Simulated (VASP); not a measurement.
Computed with PBE GGA, VASP's PBE PAW potentials (set 64) (plane waves; VASP 6.6.1).

VASP ran on this input.

POSCAR:
```
VN
1.0
  0.0000000000   2.0600729255   2.0600729255
  2.0600729255   0.0000000000   2.0600729255
  2.0600729255   2.0600729255   0.0000000000
V N
1 1
direct
  0.0000000000   0.0000000000   0.0000000000
  0.5000000000   0.5000000000   0.5000000000
```

**KPOINTS**
```
Regular mesh
0
gamma
  17 17 17
```

INCAR:
```
SYSTEM = VN
PREC = Normal
ENCUT = 450
EDIFF = 1E-5
NELM = 100
ALGO = Fast
LREAL = .FALSE.
LASPH = .TRUE.
ISMEAR = 1
SIGMA = 0.1
GGA = PE
LMAXMIX = 4
LWAVE = .FALSE.
LCHARG = .FALSE.
NELMIN = 4
IBRION = 2
ISIF = 2
NSW = 20
EDIFFG = -0.03
```

POTCAR, in this order: V_sv N (PBE.64 set). Program: vasp_std.

Task: What will the output report for the number of irreducible k-points (NKPTS), largest plane-wave count, number of space-group operations, FFT grid (NGX, NGY, NGZ)?

Result: 
```
Item                                          Result
--------------------------------------  ------------
number of irreducible k-points (NKPTS)           165
largest plane-wave count                         388
number of space-group operations                  48
FFT grid (NGX, NGY, NGZ)                16 × 16 × 16
```

The compound is VN in the rock salt structure, which distorts at low temperature. It was relaxed first. The run is not spin-polarised, so no magnetic state was tried. VASP warned that the highest band is occupied, so more bands are needed.
